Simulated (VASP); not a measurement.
Computed with PBE GGA, VASP's PBE PAW potentials (set 64) (plane waves; VASP).

A VASP calculation is set up with these files.

File KPOINTS:
```
Automatic mesh
0
Gamma
1 1 1
0 0 0
```

INCAR:
```
SYSTEM = Ga36CN35
PREC = Normal; ENCUT = 400; LREAL = Auto
LASPH = .TRUE.; ISYM = 0; NELECT = 285.0
EDIFF = 1E-5; NELM = 100; NELMIN = 4
ALGO = Fast; LMAXMIX = 4
ISMEAR = 0; SIGMA = 0.05
GGA = PE
ISPIN = 2; MAGMOM = 72*0.0139; NUPDOWN = 1
IBRION = 2; NSW = 60; ISIF = 2
EDIFFG = -0.03
LWAVE = .TRUE.; LCHARG = .FALSE.; LORBIT = 10
```

File POSCAR:
```
Ga36CN35
1
    4.8683178924    -8.4321738171     0.0000000000
    4.8683178924     8.4321738171     0.0000000000
    0.0000000000     0.0000000000    10.5562839808
Ga N C
36 35 1
Direct
  0.2222220000   0.1111110000   0.2500000000
  0.1111110000   0.2222220000   0.0000000000
  0.2222220000   0.1111110000   0.7500000000
  0.1111110000   0.2222220000   0.5000000000
  0.2222220000   0.4444440000   0.2500000000
  0.1111110000   0.5555560000   0.0000000000
  0.2222220000   0.4444440000   0.7500000000
  0.1111110000   0.5555560000   0.5000000000
  0.2222220000   0.7777780000   0.2500000000
  0.1111110000   0.8888890000   0.0000000000
  0.2222220000   0.7777780000   0.7500000000
  0.1111110000   0.8888890000   0.5000000000
  0.5555560000   0.1111110000   0.2500000000
  0.4444440000   0.2222220000   0.0000000000
  0.5555560000   0.1111110000   0.7500000000
  0.4398540000   0.2203680000   0.5044820000
  0.5571430000   0.4459850000   0.2461240000
  0.4444440000   0.5555560000   0.0000000000
  0.5555560000   0.4444440000   0.7500000000
  0.4408870000   0.5486690000   0.4999970000
  0.5555560000   0.7777780000   0.2500000000
  0.4444440000   0.8888890000   0.0000000000
  0.5555560000   0.7777780000   0.7500000000
  0.4444440000   0.8888890000   0.5000000000
  0.8888890000   0.1111110000   0.2500000000
  0.7777780000   0.2222220000   0.0000000000
  0.8888890000   0.1111110000   0.7500000000
  0.7777780000   0.2222220000   0.5000000000
  0.8888890000   0.4444440000   0.2500000000
  0.7777780000   0.5555560000   0.0000000000
  0.8888890000   0.4444440000   0.7500000000
  0.7834170000   0.5577960000   0.5017320000
  0.8888890000   0.7777780000   0.2500000000
  0.7777780000   0.8888890000   0.0000000000
  0.8888890000   0.7777780000   0.7500000000
  0.7777780000   0.8888890000   0.5000000000
  0.2182470000   0.1085630000   0.4372870000
  0.1111110000   0.2222220000   0.1885000000
  0.2222220000   0.1111110000   0.9385000000
  0.1111110000   0.2222220000   0.6885000000
  0.2181940000   0.4424130000   0.4413840000
  0.1111110000   0.5555560000   0.1885000000
  0.2222220000   0.4444440000   0.9385000000
  0.1111110000   0.5555560000   0.6885000000
  0.2222220000   0.7777780000   0.4385000000
  0.1111110000   0.8888890000   0.1885000000
  0.2222220000   0.7777780000   0.9385000000
  0.1111110000   0.8888890000   0.6885000000
  0.5504540000   0.1084560000   0.4393280000
  0.4420400000   0.2202410000   0.1914730000
  0.5555560000   0.1111110000   0.9385000000
  0.4438350000   0.2176940000   0.6847170000
  0.4459240000   0.5541460000   0.1876730000
  0.5555560000   0.4444440000   0.9385000000
  0.4420270000   0.5538220000   0.6897780000
  0.5533160000   0.7744600000   0.4406690000
  0.4444440000   0.8888890000   0.1885000000
  0.5555560000   0.7777780000   0.9385000000
  0.4444440000   0.8888890000   0.6885000000
  0.8888890000   0.1111110000   0.4385000000
  0.7777780000   0.2222220000   0.1885000000
  0.8888890000   0.1111110000   0.9385000000
  0.7777780000   0.2222220000   0.6885000000
  0.8917550000   0.4504960000   0.4378200000
  0.7795290000   0.5531190000   0.1930920000
  0.8888890000   0.4444440000   0.9385000000
  0.7794330000   0.5603620000   0.6876710000
  0.8907020000   0.7818900000   0.4348710000
  0.7777780000   0.8888890000   0.1885000000
  0.8888890000   0.7777780000   0.9385000000
  0.7777780000   0.8888890000   0.6885000000
  0.5580270000   0.4449200000   0.4424060000
```

POTCAR, in this order: Ga N C (PBE.64 set). Program: vasp_gam.

The resulting files:

File OSZICAR:
```
...
RMM:  18    -0.435659090631E+03   -0.26632E-03   -0.10822E-03   738   0.602E-02    0.583E-02
RMM:  19    -0.435659197817E+03   -0.10719E-03   -0.70960E-04   780   0.483E-02    0.357E-02
RMM:  20    -0.435659259786E+03   -0.61970E-04   -0.36887E-04   771   0.350E-02    0.214E-02
RMM:  21    -0.435659295080E+03   -0.35294E-04   -0.21742E-04   782   0.266E-02    0.119E-02
RMM:  22    -0.435659313379E+03   -0.18298E-04   -0.13532E-04   723   0.218E-02    0.725E-03
RMM:  23    -0.435659319228E+03   -0.58495E-05   -0.29007E-05   478   0.104E-02
   1 F= -.43565932E+03 E0= -.43564507E+03  d E =-.435659E+03  mag=     1.0000
       N       E                     dE             d eps       ncg     rms          rms(c)
DAV:   1    -0.435792445428E+03   -0.13313E+00   -0.81778E+01   768   0.225E+01    0.215E+00
RMM:   2    -0.435930793176E+03   -0.13835E+00   -0.16771E+00   720   0.276E+00    0.961E-01
RMM:   3    -0.435943641699E+03   -0.12849E-01   -0.26875E-01   781   0.101E+00    0.720E-01
RMM:   4    -0.435939661752E+03    0.39799E-02   -0.40663E-02   773   0.403E-01    0.493E-01
RMM:   5    -0.435936378157E+03    0.32836E-02   -0.16474E-02   720   0.265E-01    0.163E-01
RMM:   6    -0.435936768393E+03   -0.39024E-03   -0.44498E-03   769   0.134E-01    0.804E-02
RMM:   7    -0.435936818980E+03   -0.50587E-04   -0.90969E-04   792   0.567E-02    0.469E-02
RMM:   8    -0.435936829749E+03   -0.10769E-04   -0.19606E-04   757   0.266E-02    0.242E-02
RMM:   9    -0.435936834569E+03   -0.48202E-05   -0.43607E-05   540   0.130E-02
   2 F= -.43593683E+03 E0= -.43592004E+03  d E =-.277515E+00  mag=     1.0000
       N       E                     dE             d eps       ncg     rms          rms(c)
DAV:   1    -0.435941212270E+03   -0.43825E-02   -0.15452E+00   808   0.311E+00    0.267E-01
RMM:   2    -0.435943637298E+03   -0.24250E-02   -0.29146E-02   720   0.362E-01    0.125E-01
RMM:   3    -0.435943827594E+03   -0.19030E-03   -0.45002E-03   768   0.130E-01    0.805E-02
RMM:   4    -0.435943751934E+03    0.75660E-04   -0.69002E-04   743   0.544E-02    0.499E-02
RMM:   5    -0.435943725596E+03    0.26338E-04   -0.27186E-04   722   0.335E-02    0.149E-02
RMM:   6    -0.435943732103E+03   -0.65068E-05   -0.73174E-05   631   0.160E-02
   3 F= -.43594373E+03 E0= -.43592772E+03  d E =-.284413E+00  mag=     1.0000
       N       E                     dE             d eps       ncg     rms          rms(c)
DAV:   1    -0.435971483576E+03   -0.27758E-01   -0.59286E+00   768   0.615E+00    0.648E-01
RMM:   2    -0.435979621607E+03   -0.81380E-02   -0.11283E-01   720   0.730E-01    0.365E-01
RMM:   3    -0.435979724140E+03   -0.10253E-03   -0.18745E-02   774   0.272E-01    0.228E-01
RMM:   4    -0.435978907976E+03    0.81616E-03   -0.29761E-03   720   0.118E-01    0.105E-01
RMM:   5    -0.435978771204E+03    0.13677E-03   -0.14129E-03   722   0.756E-02    0.353E-02
RMM:   6    -0.435978803686E+03   -0.32482E-04   -0.34389E-04   828   0.342E-02    0.222E-02
RMM:   7    -0.435978806601E+03   -0.29146E-05   -0.41342E-05   548   0.136E-02
   4 F= -.43597881E+03 E0= -.43596040E+03  d E =-.350745E-01  mag=     1.0000
       N       E                     dE             d eps       ncg     rms          rms(c)
DAV:   1    -0.435979335141E+03   -0.53145E-03   -0.16987E-01   864   0.104E+00    0.109E-01
RMM:   2    -0.435979577578E+03   -0.24244E-03   -0.32828E-03   720   0.124E-01    0.637E-02
RMM:   3    -0.435979580643E+03   -0.30642E-05   -0.55851E-04   780   0.467E-02    0.390E-02
RMM:   4    -0.435979556957E+03    0.23685E-04   -0.91173E-05   712   0.204E-02    0.181E-02
RMM:   5    -0.435979553335E+03    0.36226E-05   -0.40901E-05   575   0.129E-02
   5 F= -.43597955E+03 E0= -.43596081E+03  d E =-.358212E-01  mag=     1.0000
       N       E                     dE             d eps       ncg     rms          rms(c)
DAV:   1    -0.435991638597E+03   -0.12082E-01   -0.17400E+00   736   0.332E+00    0.368E-01
RMM:   2    -0.435993824271E+03   -0.21857E-02   -0.33858E-02   721   0.398E-01    0.228E-01
RMM:   3    -0.435993624091E+03    0.20018E-03   -0.54108E-03   777   0.151E-01    0.112E-01
RMM:   4    -0.435993461215E+03    0.16288E-03   -0.82573E-04   729   0.618E-02    0.596E-02
RMM:   5    -0.435993422597E+03    0.38618E-04   -0.41139E-04   724   0.410E-02    0.203E-02
RMM:   6    -0.435993432060E+03   -0.94629E-05   -0.88886E-05   681   0.183E-02
   6 F= -.43599343E+03 E0= -.43597459E+03  d E =-.138787E-01  mag=     1.0000
       N       E                     dE             d eps       ncg     rms          rms(c)
DAV:   1    -0.435994252485E+03   -0.82989E-03   -0.21844E-01   800   0.118E+00    0.132E-01
RMM:   2    -0.435994546235E+03   -0.29375E-03   -0.43709E-03   722   0.142E-01    0.811E-02
RMM:   3    -0.435994524584E+03    0.21651E-04   -0.71517E-04   787   0.545E-02    0.411E-02
RMM:   4    -0.435994504938E+03    0.19646E-04   -0.10615E-04   721   0.222E-02    0.218E-02
RMM:   5    -0.435994500500E+03    0.44375E-05   -0.50922E-05   617   0.146E-02
   7 F= -.43599450E+03 E0= -.43597559E+03  d E =-.149472E-01  mag=     1.0000
       N       E                     dE             d eps       ncg     rms          rms(c)
DAV:   1    -0.435997228006E+03   -0.27231E-02   -0.10010E+00   728   0.256E+00    0.203E-01
RMM:   2    -0.435998584045E+03   -0.13560E-02   -0.17431E-02   720   0.287E-01    0.110E-01
RMM:   3    -0.435998732293E+03   -0.14825E-03   -0.29760E-03   801   0.109E-01    0.744E-02
RMM:   4    -0.435998647250E+03    0.85043E-04   -0.34045E-04   732   0.413E-02    0.444E-02
RMM:   5    -0.435998608676E+03    0.38574E-04   -0.25900E-04   720   0.331E-02    0.111E-02
RMM:   6    -0.435998610980E+03   -0.23042E-05   -0.35606E-05   527   0.134E-02
   8 F= -.43599861E+03 E0= -.43598005E+03  d E =-.411048E-02  mag=     1.0000
       N       E                     dE             d eps       ncg     rms          rms(c)
DAV:   1    -0.435998639431E+03   -0.30755E-04   -0.56825E-02   832   0.610E-01    0.497E-02
RMM:   2    -0.435998721860E+03   -0.82429E-04   -0.10283E-03   720   0.698E-02    0.271E-02
RMM:   3    -0.435998731737E+03   -0.98771E-05   -0.18027E-04   746   0.266E-02    0.185E-02
RMM:   4    -0.435998727175E+03    0.45627E-05   -0.20249E-05   454   0.101E-02
   9 F= -.43599873E+03 E0= -.43598027E+03  d E =-.422667E-02  mag=     1.0000
       N       E                     dE             d eps       ncg     rms          rms(c)
DAV:   1    -0.435999582537E+03   -0.85080E-03   -0.48171E-01   720   0.179E+00    0.120E-01
RMM:   2    -0.436000222773E+03   -0.64024E-03   -0.77992E-03   720   0.193E-01    0.510E-02
RMM:   3    -0.436000306663E+03   -0.83889E-04   -0.13539E-03   793   0.740E-02    0.382E-02
RMM:   4    -0.436000284576E+03    0.22087E-04   -0.16913E-04   743   0.291E-02    0.225E-02
RMM:   5    -0.436000278139E+03    0.64363E-05   -0.63261E-05   676   0.174E-02
  10 F= -.43600028E+03 E0= -.43598182E+03  d E =-.155096E-02  mag=     1.0000
       N       E                     dE             d eps       ncg     rms          rms(c)
DAV:   1    -0.436000289942E+03   -0.53661E-05   -0.18647E-02   864   0.351E-01    0.252E-02
RMM:   2    -0.436000318052E+03   -0.28110E-04   -0.32548E-04   718   0.397E-02    0.111E-02
RMM:   3    -0.436000322689E+03   -0.46373E-05   -0.60004E-05   593   0.156E-02    0.846E-03
RMM:   4    -0.436000322275E+03    0.41395E-06   -0.79503E-06   427   0.627E-03
  11 F= -.43600032E+03 E0= -.43598186E+03  d E =-.159510E-02  mag=     1.0000
       N       E                     dE             d eps       ncg     rms          rms(c)
DAV:   1    -0.436000798588E+03   -0.47590E-03   -0.19613E-01   728   0.114E+00    0.841E-02
RMM:   2    -0.436001069560E+03   -0.27097E-03   -0.32997E-03   720   0.128E-01    0.383E-02
RMM:   3    -0.436001107864E+03   -0.38303E-04   -0.58751E-04   803   0.487E-02    0.273E-02
RMM:   4    -0.436001098773E+03    0.90904E-05   -0.65930E-05   657   0.184E-02
  12 F= -.43600110E+03 E0= -.43598244E+03  d E =-.776498E-03  mag=     1.0000
```

OUTCAR:
```
------------------------ aborting loop because EDIFF is reached ----------------------------------------
  FORCE on cell =-STRESS in cart. coord.  units (eV):
  Direction    XX          YY          ZZ          XY          YZ          ZX
  --------------------------------------------------------------------------------------
  Total      -24.2080375    -23.8925445    -28.9088998     -0.0188670      0.0405994     -0.0071418
  in kB      -44.7518121    -44.1685808    -53.4419880     -0.0348782      0.0750535     -0.0132025
  external PRESSURE =     -47.4541270 kB  Pullay stress =       0.0000000 kB
  volume of cell :      866.68
      direct lattice vectors                 reciprocal lattice vectors
     4.868317892 -8.432173817  0.000000000     0.102704879 -0.059296690  0.000000000
     4.868317892  8.432173817  0.000000000     0.102704879  0.059296690  0.000000000
     0.000000000  0.000000000 10.556283981     0.000000000  0.000000000  0.094730305
  FREE ENERGIE OF THE ION-ELECTRON SYSTEM (eV)
  ---------------------------------------------------
  free  energy   TOTEN  =      -436.0010987733 eV

  energy  without entropy=     -435.9637833445  energy(sigma->0) =     -435.98244106

 total charge

# of ion       s       p       d       tot
------------------------------------------
    1        0.982   1.335   0.350   2.668
    2        0.983   1.338   0.354   2.675
    3        0.985   1.342   0.355   2.682
    4        0.983   1.334   0.349   2.665
    5        0.982   1.335   0.350   2.667
    6        0.983   1.339   0.354   2.677
    7        0.985   1.343   0.355   2.682
    8        0.988   1.334   0.349   2.671
    9        0.982   1.336   0.352   2.670
   10        0.983   1.339   0.354   2.676
   11        0.984   1.339   0.354   2.676
   12        0.988   1.334   0.349   2.671
   13        0.982   1.336   0.351   2.668
   14        0.985   1.343   0.355   2.683
   15        0.985   1.342   0.354   2.681
   16        1.010   1.346   0.324   2.681
   17        1.009   1.378   0.329   2.716
   18        0.984   1.343   0.355   2.682
   19        0.981   1.320   0.346   2.647
   20        1.011   1.347   0.324   2.681
   21        0.982   1.335   0.350   2.667
   22        0.983   1.340   0.354   2.677
   23        0.985   1.343   0.355   2.683
   24        0.988   1.334   0.348   2.670
   25        0.982   1.336   0.353   2.672
   26        0.983   1.338   0.354   2.675
   27        0.983   1.337   0.354   2.674
   28        0.982   1.334   0.349   2.665
   29        0.982   1.336   0.351   2.669
   30        0.985   1.344   0.356   2.684
   31        0.985   1.342   0.354   2.681
   32        1.011   1.347   0.324   2.682
   33        0.982   1.336   0.351   2.669
   34        0.983   1.338   0.354   2.675
   35        0.985   1.342   0.355   2.682
   36        0.983   1.334   0.349   2.665
   37        1.238   2.419   0.000   3.657
   38        1.230   2.443   0.000   3.673
   39        1.231   2.443   0.000   3.674
   40        1.230   2.443   0.000   3.673
   41        1.238   2.419   0.000   3.657
   42        1.232   2.438   0.000   3.670
   43        1.231   2.443   0.000   3.674
   44        1.232   2.440   0.000   3.671
   45        1.232   2.439   0.000   3.671
   46        1.232   2.438   0.000   3.670
   47        1.230   2.445   0.000   3.675
   48        1.232   2.439   0.000   3.671
   49        1.238   2.419   0.000   3.657
   50        1.234   2.434   0.000   3.668
   51        1.231   2.443   0.000   3.674
   52        1.234   2.436   0.000   3.670
   53        1.234   2.434   0.000   3.668
   54        1.231   2.440   0.000   3.671
   55        1.234   2.436   0.000   3.670
   56        1.238   2.419   0.000   3.657
   57        1.232   2.438   0.000   3.670
   58        1.231   2.443   0.000   3.674
   59        1.232   2.440   0.000   3.671
   60        1.233   2.437   0.000   3.669
   61        1.230   2.443   0.000   3.673
   62        1.230   2.444   0.000   3.674
   63        1.230   2.443   0.000   3.673
   64        1.238   2.420   0.000   3.657
   65        1.234   2.434   0.000   3.668
   66        1.231   2.443   0.000   3.674
   67        1.234   2.436   0.000   3.669
   68        1.238   2.420   0.000   3.657
   69        1.230   2.443   0.000   3.673
   70        1.231   2.443   0.000   3.674
   71        1.230   2.443   0.000   3.673
   72        0.859   1.486   0.000   2.346
--------------------------------------------------
tot         79.523 134.981  12.571 227.075

 magnetization (x)

# of ion       s       p       d       tot
------------------------------------------
    1       -0.001  -0.002   0.001  -0.002
    2        0.001  -0.000  -0.002  -0.002
    3        0.000   0.001  -0.000   0.000
    4       -0.001  -0.003   0.003  -0.002
    5       -0.001  -0.002   0.001  -0.002
    6        0.000  -0.000  -0.001  -0.001
    7        0.000   0.001  -0.000   0.000
    8       -0.002   0.007   0.008   0.013
    9       -0.000  -0.002   0.000  -0.002
...
```
(Selected blocks of OUTCAR.)

### CONTCAR
```
Ga36CN35
   1.00000000000000
     4.8683178924000003   -8.4321738171000007    0.0000000000000000
     4.8683178924000003    8.4321738171000007    0.0000000000000000
     0.0000000000000000    0.0000000000000000   10.5562839808000000
  Ga              N               C
    36    35     1
Direct
     0.2223041787252727    0.1113279365999157    0.2490708763753767
     0.1105492643684767    0.2218825797548728    0.0001889643983669
     0.2207749918980310    0.1108075346547300    0.7511636055787572
     0.1098220900872464    0.2214768544822367    0.5006456315802300
     0.2223762880276243    0.4440648206277448    0.2490807140219669
     0.1112991804037001    0.5557882681719520    0.9999579571643700
     0.2208299022931182    0.4431579034864949    0.7512115341788086
     0.1117237775962849    0.5567241129050875    0.5016518950817342
     0.2222651100496914    0.7776188332970334    0.2495030952620867
     0.1112648334556317    0.8888071544300656    0.0000127849289797
     0.2221782159158597    0.7777258766856575    0.7512774557808883
     0.1115743499494175    0.8880818158570152    0.5015646696646131
     0.5553953628161910    0.1110351579584456    0.2490990350139390
     0.4440528594662794    0.2215408839100817    0.9986912537667981
     0.5563293141197522    0.1105966212384511    0.7511731045970972
     0.4422530496343354    0.2183188358603274    0.5036023558373939
     0.5558006656400448    0.4442085813471457    0.2474279008794831
     0.4441486191961393    0.5556027635373757    0.9986909229452234
     0.5555105478780086    0.4441398752405660    0.7503178192489396
     0.4423472447422452    0.5567182998921640    0.5036902196561532
     0.5554331983136231    0.7770270190827341    0.2490470924051295
     0.4442766098559189    0.8886644281012213    0.0000138852645848
     0.5562770737445404    0.7786442594538623    0.7511744149848578
     0.4428099727859602    0.8878310934792896    0.5015876614274025
     0.8884952974649291    0.1108825112583506    0.2495420438414633
     0.7779128458436969    0.2221456519090680    0.0002973383004799
     0.8884717461228260    0.1109732221168780    0.7506063044530978
     0.7777441234304903    0.2220249450416256    0.5005625991341504
     0.8888741444158060    0.4444894290329031    0.2490290246295286
     0.7783625622892603    0.5558534767050987    0.9985990594552675
     0.8891353178551383    0.4435641724173292    0.7511222095646561
     0.7812036115681065    0.5572542682524469    0.5034087510550170
     0.8887324165766420    0.7775770430273544    0.2489857915697876
     0.7778698382141429    0.8891483500759476    0.0001508906276202
     0.8890164122722983    0.7790509297484287    0.7510509422346082
     0.7777160798026300    0.8891863868595952    0.5005827594835436
     0.2209724945066837    0.1102398389948131    0.4381737311013021
     0.1108116040354421    0.2219496145499959    0.1887816634857175
     0.2215534965632340    0.1108412983147621    0.9386878160435517
     0.1105060183283729    0.2218535851447117    0.6885171090091854
     0.2210148275910735    0.4438613855626201    0.4381684819640337
     0.1113259652961305    0.5555110764055191    0.1884536350336409
     0.2215126944566769    0.4439431067030897    0.9386892863813687
     0.1112952454054594    0.5557374963309980    0.6887820861647915
     0.2219830265166482    0.7775799229009019    0.4384091468426020
     0.1112332929552628    0.8888194751717571    0.1885248805486371
     0.2222499244200676    0.7778074685294025    0.9388003535941529
     0.1111612652557493    0.8887036662722188    0.6887339435861527
     0.5553669458342315    0.1100829478936335    0.4381248378313946
     0.4435822180878043    0.2204669224559985    0.1861927188715632
     0.5558447145439062    0.1106826280284099    0.9387420529606713
     0.4433626016013270    0.2202724387562086    0.6905447865723593
     0.4436649549607121    0.5557710012091680    0.1861107342078292
     0.5557080144665814    0.4443095748058400    0.9378769504683009
     0.4434073046987585    0.5559821647967492    0.6905715273833114
     0.5552988065080166    0.7780300125953088    0.4381198883237241
     0.4444133919137924    0.8885704527979317    0.1885002979987184
     0.5558203002499420    0.7782179534394296    0.9386339177262901
     0.4440986071373136    0.8885602757629169    0.6887482044265110
     0.8882586996492889    0.1107604501001540    0.4383387258338617
     0.7775737959940974    0.2222802831347621    0.1888676377590640
     0.8886544703705416    0.1110434228752048    0.9386388249357146
     0.7776375532996905    0.2222381081935400    0.6884284405747739
     0.8895739624722376    0.4442826172681134    0.4380750922807783
     0.7795236928163830    0.5563552241092846    0.1860970165677179
     0.8892617037237026    0.4441689697661628    0.9386349634617014
     0.7793821148232705    0.5564325406888577    0.6904070085712137
     0.8894212493694522    0.7785241466705590    0.4380466964706923
     0.7775930938609014    0.8886026881182860    0.1887471283035509
     0.8892231855169757    0.7784555677887028    0.9385896044051961
     0.7774974097933776    0.8888716682260112    0.6884558498976679
     0.5554202561575393    0.4440921091384698    0.4360063960198038
```

At this cut-off the stress carries a Pulay error, which pulls relaxed volumes low. The cell is charged, with a uniform compensating background. The supercell is sampled at Γ alone, which is coarse: total energies, pressure and levels can be off, energies of defects by several tenths of an eV.

The cell is a supercell with a defect, built from GaN (wurtzite): C_N, charge +2.
